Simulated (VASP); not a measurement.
These are PBE GGA, VASP's PBE PAW potentials (set 64) (plane waves; VASP) values and carry that method's errors.

VASP input:

File KPOINTS:
```
Regular mesh
0
G
 8 8 8
0 0 0
```

**INCAR**
```
SYSTEM = Rb
PREC = Accurate; ENCUT = 480; LREAL = .False.
LASPH = .True.
EDIFF = 1E-7; NELM = 100; ALGO = Normal
LMAXMIX = 4
ISMEAR = 1; SIGMA = 0.1
GGA = PE
ISIF = 2
LWAVE = .False.; LCHARG = .False.
```

### POSCAR
```
Rb
1
   -2.8362085323     2.8645706176     2.8645706176
    2.8362085323    -2.8078464470     2.8078464470
    2.8362085323     2.8078464470    -2.8078464470
Rb
1
Direct
  0.0000000000   0.0000000000   0.0000000000
```

POTCAR, in this order: Rb_sv (PBE.64 set). Program: vasp_std.

What VASP printed:

OSZICAR:
```
       N       E                     dE             d eps       ncg     rms          rms(c)
DAV:   1     0.468339505738E+02    0.46834E+02   -0.32527E+03  1520   0.774E+02
DAV:   2     0.185164569494E+01   -0.44982E+02   -0.44567E+02  1640   0.138E+02
DAV:   3    -0.844618339514E+00   -0.26963E+01   -0.26915E+01  2024   0.391E+01
DAV:   4    -0.927194243402E+00   -0.82576E-01   -0.82449E-01  2456   0.565E+00
DAV:   5    -0.927877624842E+00   -0.68338E-03   -0.68321E-03  2376   0.382E-01    0.122E+00
DAV:   6    -0.928455737458E+00   -0.57811E-03   -0.18446E-03  2424   0.291E-01    0.733E-01
DAV:   7    -0.929376392888E+00   -0.92066E-03   -0.33216E-03  1952   0.395E-01    0.451E-02
DAV:   8    -0.929490433387E+00   -0.11404E-03   -0.12300E-04  2272   0.108E-01    0.163E-02
DAV:   9    -0.929499451524E+00   -0.90181E-05   -0.78151E-06  2424   0.250E-02    0.458E-03
DAV:  10    -0.929498958861E+00    0.49266E-06   -0.29784E-06  2440   0.112E-02    0.950E-04
DAV:  11    -0.929498984365E+00   -0.25503E-07   -0.55333E-08  1904   0.197E-03
   1 F= -.92949898E+00 E0= -.92906087E+00  d E =-.131433E-02
```

**OUTCAR**
```
------------------------ aborting loop because EDIFF is reached ----------------------------------------
  FORCE on cell =-STRESS in cart. coord.  units (eV):
  Direction    XX          YY          ZZ          XY          YZ          ZX
  --------------------------------------------------------------------------------------
  Total       -0.0007614      0.0018588      0.0018588      0.0000000     -0.0038285      0.0000000
  in kB       -0.0133695      0.0326378      0.0326378      0.0000000     -0.0672221      0.0000000
  external PRESSURE =       0.0173020 kB  Pullay stress =       0.0000000 kB
  volume of cell :       91.25
      direct lattice vectors                 reciprocal lattice vectors
    -2.836208532  2.864570618  2.864570618     0.000000000  0.174546229  0.174546229
     2.836208532 -2.807846447  2.807846447     0.176291692 -0.001763093  0.176309323
     2.836208532  2.807846447 -2.807846447     0.176291692  0.176309323 -0.001763093
 POSITION                                       TOTAL-FORCE (eV/Angst)
 -----------------------------------------------------------------------------------
      0.00000      0.00000      0.00000         0.000000     -0.000000      0.000000
 -----------------------------------------------------------------------------------
    total drift:                               -0.000000      0.000000      0.000000
  FREE ENERGIE OF THE ION-ELECTRON SYSTEM (eV)
  ---------------------------------------------------
  free  energy   TOTEN  =        -0.9294989844 eV

  energy  without entropy=       -0.9281846497  energy(sigma->0) =       -0.92906087
```
(Selected blocks of OUTCAR.)

**OUTCAR**
```
 val. band max:        0.0099414103   @ k =   0.0000   0.5000   0.2500

 cond. band min:       0.0517415882   @ k =   0.3750   0.1250   0.0000


 Fermi energy:         0.0422128560

 k-point     1 :       0.0000    0.0000    0.0000
  band No.  band energies     occupation
      1     -28.8981      2.00000
      2     -12.9419      2.00000
      3     -12.9406      2.00000
      4     -12.9395      2.00000
      5      -1.9625      2.00000
      6       3.6373      0.00000
      7       3.6736      0.00000
      8       3.7267      0.00000

 k-point     2 :       0.1250    0.0000    0.0000
  band No.  band energies     occupation
      1     -28.8976      2.00000
      2     -12.9554      2.00000
      3     -12.9448      2.00000
      4     -12.9396      2.00000
      5      -1.7832      2.00000
      6       3.3090      0.00000
      7       3.4120      0.00000
      8       3.8924      0.00000

 k-point     3 :       0.2500    0.0000    0.0000
  band No.  band energies     occupation
      1     -28.8962      2.00000
      2     -12.9876      2.00000
      3     -12.9551      2.00000
      4     -12.9398      2.00000
      5      -1.2701      2.00000
      6       2.4148      0.00000
      7       3.0067      0.00000
      8       4.3778      0.00000

 k-point     4 :       0.3750    0.0000    0.0000
  band No.  band energies     occupation
      1     -28.8949      2.00000
      2     -13.0192      2.00000
      3     -12.9653      2.00000
      4     -12.9400      2.00000
      5      -0.5017      2.00000
      6       1.4759     -0.00000
      7       2.7020      0.00000
      8       4.4691      0.00000

 k-point     5 :       0.5000    0.0000    0.0000
  band No.  band energies     occupation
      1     -28.8943      2.00000
      2     -13.0322      2.00000
      3     -12.9695      2.00000
      4     -12.9401      2.00000
      5       0.2081     -0.04074
      6       0.7375     -0.00000
      7       2.5934      0.00000
...
```

The compound is Rb in the bcc structure. This cell was strained or had an atom moved on purpose.
